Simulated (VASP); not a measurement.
Method: PBE GGA, VASP's PBE PAW potentials (set 64) (plane waves; VASP).

Input for VASP

**POSCAR**
```
AlC108Si107
13.1374970
  1.0000000117   0.0000000000   0.0000000000
  0.0000000000   1.0000000117   0.0000000000
  0.0000000000   0.0000000000   1.0000000117
Si C Al
107 108 1
Cartesian
  0.6665915715   0.9999612619   0.9999398585
  0.8333135608   0.1666635249   0.0000035378
  0.8332809383   0.9999686081   0.1667046022
  0.3333551142   0.9999304302   0.0000214745
  0.4999500062   0.1661993929   0.9995929752
  0.6667991640   0.3330880684   0.9998382411
  0.8337192319   0.4999223161   0.9996073211
  0.4999430591   0.9999610234   0.1666655483
  0.6666891490   0.1665682035   0.1665151204
  0.8333601888   0.3331729144   0.1664938416
  0.6665114863   0.9999326175   0.3332667788
  0.8336031987   0.1662707226   0.3332943094
  0.8333025522   0.9999388996   0.4999458324
  0.9999833993   0.9999770511   0.0001688635
  0.1667096563   0.1666750070   0.0000362678
  0.3333464373   0.3333398893   0.0000474970
  0.4999462460   0.4997862813   0.0002157354
  0.6665301752   0.6664149669   0.0000950184
  0.8332300301   0.8332437516   0.0000238281
  0.1666903963   0.9999180568   0.1667312419
  0.3333787718   0.1668451548   0.1667631537
  0.5009627368   0.3330616362   0.1663680109
  0.6667396323   0.4988246377   0.1663731490
  0.8330540988   0.6664680371   0.1667502372
  0.3332995435   0.9999403816   0.3332749987
  0.4999073403   0.1670233690   0.3332706592
  0.6666987810   0.3331303683   0.3320665439
  0.8327806315   0.4999427083   0.3331937709
  0.4999179584   0.9998570030   0.4997763353
  0.6664505412   0.1668569316   0.4997433991
  0.8329254206   0.3334979709   0.4997573168
  0.6666274658   0.9999116944   0.6665556960
  0.8331826844   0.1667580364   0.6665422049
  0.8332834400   0.9999740712   0.8332799905
  0.0000101489   0.3333528780   0.9999478723
  0.1661913785   0.4999672909   0.9996104232
  0.3332003519   0.6666812360   0.9999095902
  0.4999898340   0.8336373970   0.9996368166
  0.0000131188   0.1666207989   0.1667040830
  0.1667722918   0.3334377100   0.1667911786
  0.3331040071   0.5008405488   0.1664039970
  0.4989656301   0.6666005967   0.1663800768
  0.6664477866   0.8330594541   0.1667340050
  0.9999873193   0.9999059718   0.3333812161
  0.1662797762   0.1663610803   0.3333113566
  0.3331778829   0.3331636020   0.3342518370
  0.6665700703   0.6665994535   0.3341437116
  0.8335092155   0.8335474367   0.3332400301
  0.1665557258   0.9999886448   0.4999540806
  0.3332230804   0.1666558252   0.5000375185
  0.4989497359   0.3332445827   0.5000250099
  0.6664996798   0.5009124311   0.4999130452
  0.8330974059   0.6666941400   0.4999335745
  0.3333009899   0.9999819209   0.6666138378
  0.4999792483   0.1662450709   0.6669207879
  0.6664436980   0.3334826322   0.6664133990
  0.8334553798   0.5000805741   0.6668741715
  0.4999932562   0.9999182124   0.8333065354
  0.6666590462   0.1666214066   0.8331691577
  0.8332900595   0.3333191821   0.8331851873
  0.9999406240   0.6666232665   0.9999908772
  0.1666860546   0.8332732742   0.0000460445
  0.9999323024   0.4999827211   0.1666931189
  0.1666236932   0.6666244438   0.1665593711
  0.3332526583   0.8331809487   0.1665542738
  0.9998917757   0.3333797576   0.3333403271
  0.1669426370   0.4999191995   0.3333489491
  0.3332209683   0.6665552421   0.3321329799
  0.4998312590   0.8328129139   0.3331961395
  0.9998691785   0.1666568921   0.4999987315
  0.1666044005   0.3332456841   0.5000855890
  0.3332350577   0.4988955727   0.5000233490
  0.5008369749   0.6665445631   0.4999517563
  0.6665665923   0.8331639443   0.4999027778
  0.9999393019   0.0000069941   0.6665883041
  0.1666540009   0.1667125840   0.6666201160
  0.3332228850   0.3331803401   0.6666573199
  0.4998840354   0.4999886330   0.6663074134
  0.6665648388   0.6667404112   0.6665732666
  0.8332075137   0.8332364069   0.6665421552
  0.1667031594   0.0000046935   0.8333459751
  0.3332910645   0.1665666779   0.8332917832
  0.4999628131   0.3332847112   0.8332498475
  0.6666086467   0.4999839553   0.8332512248
  0.8332637368   0.6666620856   0.8332450728
  0.9999563767   0.8332566066   0.1667125602
  0.9999298377   0.6665802973   0.3333188556
  0.1663518831   0.8334913280   0.3333210652
  0.9997789725   0.5000037640   0.4998856526
  0.1668721376   0.6663987656   0.4998652058
  0.3333804923   0.8330002614   0.4997493254
  0.9998739196   0.3333547163   0.6666060286
  0.1662940185   0.4999460160   0.6669901176
  0.3333902380   0.6665089903   0.6664903822
  0.4999085847   0.8335884002   0.6669030923
  0.9999847604   0.1667100718   0.8333061786
  0.1665962953   0.3332884241   0.8332868721
  0.3333014383   0.4999400552   0.8333029127
  0.4999800316   0.6666131572   0.8333172534
  0.6666165180   0.8332783869   0.8332873097
  0.9999527735   0.8333030822   0.4999578083
  0.9999118659   0.6666456133   0.6665644934
  0.1666823779   0.8332671646   0.6666269671
  0.9999267652   0.5000058984   0.8332571995
  0.1665925906   0.6666927936   0.8332634378
  0.3332941834   0.8333230819   0.8332763306
  0.9999446831   0.8333164666   0.8333169039
  0.7501071380   0.0831630226   0.0831820011
  0.9168711692   0.2497829154   0.0831555074
  0.9169174329   0.0830113767   0.2499628452
  0.4165173960   0.0832122231   0.0832602472
  0.5833662991   0.2488342489   0.0821695281
  0.7510571556   0.4164762800   0.0821881344
  0.9167036509   0.5833810198   0.0832516670
  0.5832869453   0.0833296557   0.2499473556
  0.7509792030   0.2489175547   0.2498371236
  0.9165673308   0.4166136363   0.2499431160
  0.7499952325   0.0831934469   0.4166753106
  0.9165950343   0.2499406595   0.4167136105
  0.9165472495   0.0833362644   0.5833592375
  0.0833912237   0.0832943410   0.0833638090
  0.2499108565   0.2499687961   0.0832917125
  0.4165394323   0.4164485174   0.0832161462
  0.5833445435   0.5831678322   0.0831838286
  0.7499344830   0.7499238290   0.0832629932
  0.9165825392   0.9165954871   0.0833666801
  0.2498695023   0.0832410241   0.2499255220
  0.4165984864   0.2499957122   0.2498616135
  0.5873317772   0.4124443647   0.2456508689
  0.7498136539   0.5832410820   0.2497954062
  0.9166657112   0.7499810009   0.2499037187
  0.4165613658   0.0833294622   0.4165865649
  0.5833116976   0.2500424825   0.4165630503
  0.7497472919   0.4165726244   0.4165057092
  0.9164385367   0.5833373776   0.4165608915
  0.5833732343   0.0831509446   0.5832752737
  0.7498720445   0.2500269895   0.5832595375
  0.9165201642   0.4166068349   0.5833479735
  0.7500135850   0.0832759290   0.7498674410
  0.9166161866   0.2499444978   0.7499212390
  0.9166854345   0.0832889101   0.9166356082
  0.0831739021   0.4165879505   0.0832658600
  0.2488987113   0.5832823376   0.0822272493
  0.4166115835   0.7509120315   0.0822346837
  0.5833680978   0.9167164528   0.0832193948
  0.0831762125   0.2499424462   0.2499452224
  0.2499488787   0.4165813969   0.2499149428
  0.4125405574   0.5872152499   0.2456737488
  0.5831984348   0.7498320629   0.2498025292
  0.7499494877   0.9166894755   0.2498718000
  0.0829908903   0.0831114200   0.4167009842
  0.2489286249   0.2489782846   0.4166780066
  0.4125430719   0.4125185012   0.4206105116
  0.5871429663   0.5872061129   0.4204867672
  0.7507902803   0.7508681276   0.4165073650
  0.9168336632   0.9168060049   0.4166454714
  0.2498053986   0.0832109078   0.5834387069
  0.4165974269   0.2489558951   0.5842872052
  0.5832034441   0.4166197415   0.5832766861
  0.7507437527   0.5833666293   0.5841724664
  0.9166595254   0.7500758006   0.5833428023
  0.4165950431   0.0830205226   0.7502168207
  0.5833589378   0.2498833083   0.7499628748
  0.7499930362   0.4166147948   0.7499733469
  0.9167831643   0.5833900114   0.7501306840
  0.5833866874   0.0830371383   0.9162876466
  0.7501785679   0.2497537387   0.9163722033
  0.9169158548   0.4165447798   0.9162888007
  0.0831798534   0.7500868484   0.0832286463
  0.2498867065   0.9167100092   0.0832493718
  0.0832888462   0.5833063034   0.2499958131
  0.2490088840   0.7508368791   0.2499012381
  0.4165536840   0.9165679111   0.2499175803
  0.0832285030   0.4166103076   0.4166888324
  0.2500354123   0.5832484293   0.4166267070
  0.4165263019   0.7497920708   0.4165598713
  0.5832234203   0.9164866521   0.4164925136
  0.0831134055   0.2498481365   0.5834743025
  0.2489958106   0.4165547687   0.5843328083
  0.4164992566   0.5833086377   0.5832907680
  0.5831842339   0.7508755694   0.5841749921
  0.7500179207   0.9166597397   0.5833350166
  0.0833082802   0.0833133327   0.7500021903
  0.2498320582   0.2498040330   0.7501414344
  0.4165730174   0.4165915803   0.7499849942
  0.5832860623   0.5833482856   0.7499698758
  0.7500282311   0.7501021952   0.7500476458
  0.9166093561   0.9166368388   0.7499379777
  0.2499697349   0.0832918683   0.9166921226
  0.4165440304   0.2498339225   0.9164921011
  0.5833897529   0.4164981726   0.9165274085
  0.7500916080   0.5833493489   0.9165049387
  0.9165997860   0.7500243160   0.9166246882
  0.0831092366   0.9167878417   0.2499939575
  0.0832537405   0.7499595200   0.4167389286
  0.2498485951   0.9166628698   0.4166908851
  0.0831816705   0.5833375256   0.5833853180
  0.2499378992   0.7499614764   0.5833336503
  0.4164765228   0.9166516296   0.5833000793
  0.0830228880   0.4165695414   0.7501943567
  0.2498587621   0.5833751960   0.7500693762
  0.4165614662   0.7500384088   0.7500576987
  0.5833513250   0.9168175645   0.7501521788
  0.0833443625   0.2499327369   0.9166457370
  0.2498195101   0.4165560584   0.9165206378
  0.4166013734   0.5832803278   0.9165749013
  0.5834085347   0.7500241416   0.9165598390
  0.7500035287   0.9166329383   0.9166179810
  0.0832913453   0.9166347978   0.5833613757
  0.0832465930   0.7500447982   0.7499374567
  0.2499441998   0.9166823131   0.7499618257
  0.0830001699   0.5834004694   0.9163338218
  0.2498141914   0.7501447567   0.9164718349
  0.4165895541   0.9168762372   0.9163848336
  0.0833040022   0.9166775124   0.9166643840
  0.4998408844   0.4997637346   0.3331047371
```

### INCAR
```
ALGO = Fast
EDIFF = 1E-6
ENCUT = 400
GGA = PE
ISMEAR = 0
ISPIN = 2
ISYM = 0
LASPH = .True.
LCHARG = .False.
LHYPERFINE = .True.
LORBIT = 11
LREAL = Auto
LWAVE = .False.
MAGMOM = 216*0.0046
NELM = 100
NELMIN = 4
NUPDOWN = 1
PREC = Normal
SIGMA = 0.05
SYSTEM = AlC108Si107
```

### KPOINTS
```
Automatic mesh
0
Gamma
1 1 1
0 0 0
```

POTCAR, in this order: Si C Al (PBE.64 set). Program: vasp_gam. Read from the step before: WAVECAR.

What VASP printed:

**OSZICAR**
```
       N       E                     dE             d eps       ncg     rms          rms(c)
DAV:   1    -0.162257237018E+04   -0.16226E+04   -0.14749E-05  2304   0.772E-03    0.302E-03
RMM:   2    -0.162257236984E+04    0.33676E-06   -0.57327E-06  2229   0.344E-03    0.171E-03
RMM:   3    -0.162257236972E+04    0.11906E-06   -0.18335E-06  1580   0.156E-03    0.890E-04
RMM:   4    -0.162257236976E+04   -0.38039E-07   -0.55863E-07  1249   0.757E-04
   1 F= -.16225724E+04 E0= -.16225531E+04  d E =-.385621E-01  mag=     1.0000
```

### OUTCAR
```
------------------------ aborting loop because EDIFF is reached ----------------------------------------
  FORCE on cell =-STRESS in cart. coord.  units (eV):
  Direction    XX          YY          ZZ          XY          YZ          ZX
  --------------------------------------------------------------------------------------
  Total      -10.7996446    -10.8027458    -10.8008439      0.0629689      0.0117404     -0.0090172
  in kB       -7.6310121     -7.6332034     -7.6318595      0.0444937      0.0082957     -0.0063715
  external PRESSURE =      -7.6320250 kB  Pullay stress =       0.0000000 kB
  volume of cell :     2267.45
      direct lattice vectors                 reciprocal lattice vectors
    13.137497154  0.000000000  0.000000000     0.076117999  0.000000000  0.000000000
     0.000000000 13.137497154  0.000000000     0.000000000  0.076117999  0.000000000
     0.000000000  0.000000000 13.137497154     0.000000000  0.000000000  0.076117999
 POSITION                                       TOTAL-FORCE (eV/Angst)
 -----------------------------------------------------------------------------------
      8.75734     13.13699     13.13671         0.004968      0.002018      0.001285
     10.94765      2.18954      0.00005        -0.002492     -0.005049     -0.003776
     10.94723     13.13708      2.19008        -0.003648     -0.002754     -0.005843
      4.37945     13.13658      0.00028         0.000018      0.001380     -0.004323
      6.56809      2.18344     13.13215         0.001795      0.004303      0.003498
      8.76007      4.37594     13.13537        -0.006595      0.000069      0.004468
     10.95298      6.56773     13.13234        -0.006195      0.001733      0.003786
      6.56800     13.13698      2.18957        -0.000270     -0.002431     -0.011175
      8.75863      2.18829      2.18759         0.007078      0.004315     -0.004196
     10.94827      4.37706      2.18731        -0.000919     -0.006154      0.000026
      8.75629     13.13661      4.37829         0.008692     -0.002302     -0.002664
     10.95146      2.18438      4.37865        -0.004232      0.004646     -0.003603
     10.94751     13.13669      6.56804         0.000034     -0.002241      0.002157
     13.13728     13.13720      0.00222        -0.004534     -0.006078     -0.002073
      2.19015      2.18969      0.00048        -0.005070     -0.002509     -0.001981
      4.37934      4.37925      0.00062         0.004450      0.005643     -0.000224
      6.56804      6.56594      0.00283         0.002317      0.000692      0.003778
      8.75654      8.75502      0.00125        -0.005133      0.001493      0.000153
     10.94656     10.94674      0.00031        -0.000770      0.001930     -0.002455
      2.18989     13.13642      2.19043        -0.004097     -0.001267     -0.006006
      4.37976      2.19193      2.19085         0.002417     -0.006976      0.002754
      6.58140      4.37560      2.18566        -0.001497      0.006055      0.010127
      8.75929      6.55331      2.18573        -0.004591      0.003406      0.006805
     10.94425      8.75572      2.19068         0.004426      0.002708      0.001739
      4.37872     13.13671      4.37840        -0.006907     -0.000813      0.002666
      6.56753      2.19427      4.37834         0.000968     -0.006218     -0.001730
      8.75875      4.37650      4.36252        -0.002244      0.003721      0.006097
     10.94065      6.56800      4.37733         0.008505     -0.002156      0.006688
      6.56767     13.13562      6.56581        -0.002012      0.001288      0.006950
      8.75549      2.19208      6.56538         0.001009     -0.004626     -0.000344
     10.94256      4.38133      6.56556         0.003195     -0.002017     -0.000433
      8.75782     13.13634      8.75687         0.003079     -0.001888      0.001261
     10.94594      2.19078      8.75670         0.001033     -0.005848      0.001481
     10.94726     13.13716     10.94721        -0.005912     -0.000651     -0.000229
      0.00013      4.37942     13.13681        -0.003639     -0.003072     -0.000008
      2.18334      6.56832     13.13238         0.006048      0.000984      0.004823
      4.37742      8.75852     13.13631        -0.000996      0.001316      0.001372
      6.56861     10.95191     13.13273        -0.004371     -0.002919      0.006670
      0.00017      2.18898      2.19007        -0.002538     -0.000199     -0.003036
      2.19097      4.38054      2.19122        -0.001475     -0.000514     -0.001375
      4.37615      6.57979      2.18613         0.009231      0.008530      0.010198
      6.55516      8.75746      2.18582        -0.004625     -0.002061      0.008173
      8.75546     10.94432      2.19047         0.001894      0.003823      0.000675
     13.13733     13.13626      4.37979        -0.002001      0.003799      0.000179
      2.18450      2.18557      4.37888         0.003429      0.000641      0.004493
      4.37712      4.37694      4.39123         0.000058      0.004679     -0.000371
      8.75706      8.75745      4.38981        -0.005021     -0.000944      0.001555
     10.95022     10.95073      4.37794         0.000071     -0.000206      0.003371
      2.18813     13.13735      6.56815         0.002257     -0.003145      0.006877
      4.37772      2.18944      6.56924        -0.007945     -0.002274      0.001914
      6.55495      4.37800      6.56908        -0.003710     -0.001104     -0.006066
      8.75614      6.58074      6.56761         0.001439      0.003720      0.005879
     10.94481      8.75869      6.56788         0.007268      0.005907      0.006196
      4.37874     13.13726      8.75764        -0.005286     -0.001791     -0.003600
      6.56848      2.18404      8.76167        -0.003009      0.003404     -0.004541
      8.75540      4.38113      8.75500         0.000133     -0.007105      0.004108
     10.94952      6.56981      8.76106         0.003009     -0.006803      0.000744
      6.56866     13.13642     10.94756        -0.001567      0.002305      0.000479
      8.75823      2.18899     10.94576        -0.000154     -0.004258      0.003337
     10.94735      4.37898     10.94597         0.000354     -0.004078      0.002900
     13.13672      8.75776     13.13738         0.001449     -0.000859     -0.005720
      2.18984     10.94713      0.00060        -0.003113     -0.000604     -0.000503
     13.13661      6.56852      2.18993         0.001466     -0.000664     -0.011669
      2.18902      8.75778      2.18817        -0.001598      0.006718     -0.006494
      4.37811     10.94591      2.18811        -0.003297      0.005483     -0.007629
     13.13608      4.37978      4.37926        -0.000450     -0.013304     -0.005195
      2.19321      6.56769      4.37937        -0.000390     -0.000150     -0.007028
      4.37769      8.75687      4.36340        -0.003996      0.005830      0.006155
      6.56653     10.94108      4.37736         0.007169      0.003143      0.001859
     13.13578      2.18945      6.56873         0.006360     -0.008231     -0.003195
      2.18876      4.37801      6.56987        -0.000021     -0.006436     -0.000689
      4.37787      6.55424      6.56906         0.002907      0.002191      0.002641
      6.57974      8.75673      6.56811         0.002527      0.004162      0.001648
      8.75702     10.94569      6.56747         0.008540      0.007163      0.010333
     13.13670      0.00009      8.75730         0.003547     -0.003526     -0.007722
      2.18942      2.19019      8.75772        -0.005929     -0.003741     -0.004754
      4.37771      4.37716      8.75821         0.001891     -0.002148     -0.002833
      6.56723      6.56860      8.75361         0.002714     -0.001685      0.000738
      8.75699      8.75930      8.75710         0.006388      0.000968     -0.002887
     10.94626     10.94664      8.75670         0.001229      0.003132     -0.003182
      2.19006      0.00006     10.94808        -0.004123     -0.002382     -0.005395
      4.37861      2.18827     10.94737         0.001154     -0.001008     -0.001021
      6.56826      4.37853     10.94682        -0.002634     -0.006743     -0.001258
      8.75757      6.56854     10.94684         0.002731     -0.001005      0.003278
     10.94700      8.75827     10.94675         0.003401     -0.000679      0.000709
     13.13692     10.94691      2.19019         0.002547      0.001798     -0.003305
     13.13658      8.75720      4.37898         0.001569      0.005802     -0.000378
      2.18545     10.94999      4.37900         0.001368      0.000660     -0.003737
     13.13459      6.56880      6.56725        -0.001572     -0.002601      0.002025
      2.19228      8.75481      6.56698        -0.004932      0.005150     -0.004034
      4.37979     10.94354      6.56546         0.000673      0.004533      0.001778
     13.13584      4.37945      8.75753         0.005872     -0.003768     -0.000084
      2.18469      6.56804      8.76258         0.001388     -0.002619     -0.003884
      4.37991      8.75626      8.75602        -0.001215      0.000896      0.001172
      6.56755     10.95127      8.76144         0.002073     -0.001401     -0.000737
     13.13730      2.19015     10.94756        -0.001364     -0.003840     -0.001870
...
```
(Selected blocks of OUTCAR.)

At this cut-off the stress carries a Pulay error, which pulls relaxed volumes low.  The supercell is sampled at Γ alone, which is coarse: total energies, pressure and levels can be off, energies of defects by several tenths of an eV.

The cell is a supercell with a defect, built from SiC (zinc blende): Al_Si.
